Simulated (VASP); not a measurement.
# TiAs (zincblende type) (F-43m) in VASP: single point with PBE

Aim: the single point of TiAs (zincblende type) with PBE.

Everything below comes from runs of VASP 6.6.1. Logs are shortened: lines on timing, memory, paths and dates and some standing lists are left out, and cuts for length are marked.

## (1) The cell of the first run

It takes space group F-43m (No. 216, cubic). Conventional cell: a = 5.763 Å, b = 5.763 Å, c = 5.763 Å, α = 90.00°, β = 90.00°, γ = 90.00°. Ti (site symmetry -43m) has 4 As at 2.50 Å within 3.3 Å. Within 3.3 Å of As (site symmetry -43m) lie 4 Ti at 2.50 Å.

## (2) Single point, PBE

The input, INCAR:

```
SYSTEM = TiAs
  PREC = Accurate
  ENCUT = 500
  EDIFF = 1E-6
  ISMEAR = -1
  SIGMA = 0.03
  LREAL = .FALSE.
  LASPH = .TRUE.
  NELM = 120
  ALGO = Normal
  ISIF = 2
  LWAVE = .FALSE.
  LCHARG = .FALSE.
  GGA = PE
  NBANDS = 16
  GGA_COMPAT = .FALSE.
```

The input, KPOINTS:

```
Automatic mesh
0
G
  12 12 12
  0 0 0
```

The input, POSCAR:

```
TiAs
1.0
    0.0000000000      2.8812997024      2.8812997024
    2.8812997024      0.0000000000      2.8812997024
    2.8812997024      2.8812997024      0.0000000000
Ti As
1 1
Direct
    0.0000000000      0.0000000000      0.0000000000
    0.2500000000      0.2500000000      0.2500000000
```

Potentials or basis: VASP PAW PBE potentials, release 64 (Ti_sv, As).

Started as:

```bash
$ cat potpaw_PBE.64/Ti_sv/POTCAR potpaw_PBE.64/As/POTCAR > POTCAR
$ mpirun -np 1 vasp_std > vasp.out
```

OUTCAR:

```text
SYSTEM = TiAs
   PREC = Accurate
   ENCUT = 500
   EDIFF = 1E-6
   ISMEAR = -1
   LREAL = .FALSE.
   LASPH = .TRUE.
   NELM = 120
   ISIF = 2
   GGA = PE

 ion  position               nearest neighbor table
   1  0.000  0.000  0.000-   2 2.50   2 2.50   2 2.50   2 2.50
   2  0.250  0.250  0.250-   1 2.50   1 2.50   1 2.50   1 2.50

  LATTYP: Found a face centered cubic cell.
 ALAT       =     5.7625994048

  Lattice vectors:

 A1 = (   0.0000000000,   2.8812997024,   2.8812997024)
 A2 = (   2.8812997024,   0.0000000000,   2.8812997024)
 A3 = (   2.8812997024,   2.8812997024,   0.0000000000)

Analysis of symmetry for initial positions (statically):
=====================================================================
 Subroutine PRICEL returns:
 Original cell was already a primitive cell.

 Routine SETGRP: Setting up the symmetry group for a
 face centered cubic supercell.

 Subroutine GETGRP returns: Found 24 space group operations
 (whereof 24 operations were pure point group operations)
 out of a pool of 48 trial point group operations.

The static configuration has the point symmetry T_d .

Analysis of symmetry for dynamics (positions and initial velocities):
=====================================================================
 Subroutine PRICEL returns:
 Original cell was already a primitive cell.

 Routine SETGRP: Setting up the symmetry group for a
 face centered cubic supercell.

 Subroutine GETGRP returns: Found 24 space group operations
 (whereof 24 operations were pure point group operations)
 out of a pool of 48 trial point group operations.

The dynamic configuration has the point symmetry T_d .

 Subroutine INISYM returns: Found 24 space group operations
 (whereof 24 operations are pure point group operations),
 and found     1 'primitive' translations

----------------------------------------------------------------------------------------

                                     Primitive cell

  volume of cell :      47.8405

  direct lattice vectors                    reciprocal lattice vectors
     0.000000000  2.881299702  2.881299702    -0.173532798  0.173532798  0.173532798
     2.881299702  0.000000000  2.881299702     0.173532798 -0.173532798  0.173532798
     2.881299702  2.881299702  0.000000000     0.173532798  0.173532798 -0.173532798
[... 74 lines left out ...]
 SYSTEM =  TiAs
   PREC   = accura    normal or accurate (medium, high low for compatibility)
   ISTART =      0    job   : 0-new  1-cont  2-samecut
   ICHARG =      2    charge: 1-file 2-atom 10-const
   ISPIN  =      1    spin polarized calculation?
   LNONCOLLINEAR =      F non collinear calculations
   LSORBIT =      F    spin-orbit coupling
   LASPH  =      T    aspherical Exc in radial PAW
   ENCUT  =  500.0 eV  36.75 Ry    6.06 a.u.   7.43  7.43  7.43*2*pi/ulx,y,z
   NELM   =    120;   NELMIN=  2; NELMDL= -5     # of ELM steps
   EDIFF  = 0.1E-05   stopping-criterion for ELM
   LREAL  =      F    real-space projection
   EDIFFG = 0.1E-04   stopping-criterion for IOM
   NSW    =      0    number of steps for IOM
   IBRION =     -1    ionic relax: 0-MD 1-quasi-New 2-CG
   NFREE  =      0    steps in history (QN), initial steepest desc. (CG)
   ISIF   =      2    stress and relaxation
   ISYM   =      2    0-nonsym 1-usesym 2-fastsym
   POTIM  = 0.5000    time-step for ionic-motion
   TEBEG  =    0.0;   TEEND  =   0.0 temperature during run
   PSTRESS=    0.0 pullay stress
   NELECT =      17.0000    total number of electrons
   NUPDOWN=      -1.0000    fix difference up-down
   EMIN   =  10.00;   EMAX   =-10.00  energy-range for DOS
   EFERMI =   0.00;   METHOD = LEGACY
   ISMEAR =    -1;   SIGMA  =   0.03  broadening in eV -4-tet -1-fermi 0-gaus
   EFERMI_NEDOS =   21; number of points for ismear=-14 and -15
   IALGO  =     38    algorithm
   IMIX   =      4    mixing-type and parameters
     AMIX     =   0.40;   BMIX     =  1.00
     AMIX_MAG =   1.60;   BMIX_MAG =  1.00
  volume/ion in A,a.u.               =      23.92       161.42
  Fermi-wavevector in a.u.,A,eV,Ry     =   1.159559  2.191248 18.294069  1.344576
  Thomas-Fermi vector in A             =   2.296150
   LORBIT       =      0    0 simple, 1 ext, 2 COOP (PROOUT), +10 PAW based schemes
   GGA     = PE    functional components
   LHFCALC =     F    Hartree Fock is set to
   AEXX    =    0.0000 exact exchange contribution
   IVDW    =     0    specifies the selected vdW correction
   LEPSILON=     F    determine dielectric tensor
   LRPA    =     F    only Hartree local field effects (RPA)
 non-spin polarized calculation
  energy-cutoff  :      500.00
  volume of cell :       47.84
 maximum number of plane-waves:      1243
 NGX is ok and might be reduce to    30
   NGX = 15   NGY = 15   NGZ = 15

 number of electron      16.9999992 magnetization

 Free energy of the ion-electron system (eV)
  ---------------------------------------------------
  ext. energy  EPLUGINS =         0.00000000
  ---------------------------------------------------
  free energy    TOTEN  =       -13.07658395 eV

  energy without entropy =      -13.07037423  energy(sigma->0) =      -13.07347909

 E-fermi :   4.6218     XC(G=0):  -9.5070

 val. band max:        4.6085424296   @ k =   0.3333   0.1667   0.0000
 cond. band min:       4.6291106181   @ k =  -0.2500   0.3333   0.0833
 fundamental gap:      0.0205681885
 Fermi energy:         4.6218477381

 k-point     1 :       0.0000    0.0000    0.0000
  band No.  band energies     occupation
      1     -53.0148      2.00000
      2     -29.2662      2.00000
      3     -29.2662      2.00000
      4     -29.2662      2.00000
      5      -6.8461      2.00000
      6       2.1086      2.00000
[... 433 lines left out ...]
      3     -29.2751      2.00000
      4     -29.2715      2.00000
      5      -5.8423      2.00000
      6       0.7444      2.00000
[... 8 lines left out ...]
     15      12.0865      0.00000
     16      13.1845      0.00000

 [... further k-points ...]
[... 5 lines left out ...]
  --------------------------------------------------------------------------------------
  -------------------------------------------------------------------------------------
  Total        0.0531318      0.0531318      0.0531318      0.0000000      0.0000000      0.0000000
  in kB        1.7793831      1.7793831      1.7793831      0.0000000      0.0000000      0.0000000
  external PRESSURE =       1.7793831 kB  Pullay stress =       0.0000000 kB

 VOLUME and BASIS-vectors are now :
 -----------------------------------------------------------------------------
  energy-cutoff  :      500.00
  volume of cell :       47.84
      direct lattice vectors                 reciprocal lattice vectors
     0.000000000  2.881299702  2.881299702    -0.173532798  0.173532798  0.173532798
     2.881299702  0.000000000  2.881299702     0.173532798 -0.173532798  0.173532798
     2.881299702  2.881299702  0.000000000     0.173532798  0.173532798 -0.173532798

 POSITION                                       TOTAL-FORCE (eV/Angst)
 -----------------------------------------------------------------------------------
      0.00000      0.00000      0.00000         0.000000      0.000000      0.000000
      1.44065      1.44065      1.44065        -0.000000     -0.000000     -0.000000
 -----------------------------------------------------------------------------------
    total drift:                                0.000000      0.000000      0.000000

  FREE ENERGIE OF THE ION-ELECTRON SYSTEM (eV)
  ---------------------------------------------------
  free  energy   TOTEN  =       -13.0765839507 eV

  energy  without entropy=      -13.0703742257  energy(sigma->0) =      -13.07347909
```

OSZICAR:

```text
N       E                     dE             d eps       ncg     rms          rms(c)
DAV:   1     0.125267971557E+03    0.12527E+03   -0.77315E+03  2304   0.990E+02
DAV:   2    -0.681368135854E+01   -0.13208E+03   -0.12630E+03  2488   0.285E+02
DAV:   3    -0.154250841522E+02   -0.86114E+01   -0.84572E+01  3712   0.719E+01
DAV:   4    -0.156331143503E+02   -0.20803E+00   -0.20788E+00  2608   0.104E+01
DAV:   5    -0.156409746084E+02   -0.78603E-02   -0.78598E-02  3536   0.179E+00    0.101E+01
DAV:   6    -0.133392771272E+02    0.23017E+01   -0.10851E+01  2952   0.341E+01    0.513E+00
DAV:   7    -0.130867561171E+02    0.25252E+00   -0.17486E+00  2368   0.152E+01    0.224E+00
DAV:   8    -0.131251150738E+02   -0.38359E-01   -0.29283E-01  3248   0.589E+00    0.158E+00
DAV:   9    -0.130762245362E+02    0.48891E-01   -0.13746E-01  2496   0.440E+00    0.182E-01
DAV:  10    -0.130765588209E+02   -0.33428E-03   -0.64111E-03  2824   0.773E-01    0.101E-01
DAV:  11    -0.130768154802E+02   -0.25666E-03   -0.78026E-04  3176   0.287E-01    0.114E-01
DAV:  12    -0.130765815121E+02    0.23397E-03   -0.57176E-04  2696   0.279E-01    0.712E-03
DAV:  13    -0.130765834414E+02   -0.19293E-05   -0.20227E-05  2880   0.373E-02    0.323E-03
DAV:  14    -0.130765839507E+02   -0.50932E-06   -0.44350E-07  2432   0.555E-03
   1 F= -.13076584E+02 E0= -.13073479E+02  d E =-.620973E-02
```

It took 37 s on 1 thread of Intel Xeon 8481C, shared host; peak memory 0.2 GiB.

Results:

* Free energy: -13.0766 eV
* Pressure: 0.2 GPa
* Band gap on the k mesh: zero (an odd number of electrons rules out a gap without spin polarisation)

Caveat: an odd number of electrons without spin polarisation forces a metal; a magnetic or distorted state may lie lower.

The gap in the log of VASP goes by the Fermi energy; the results here count the filled bands.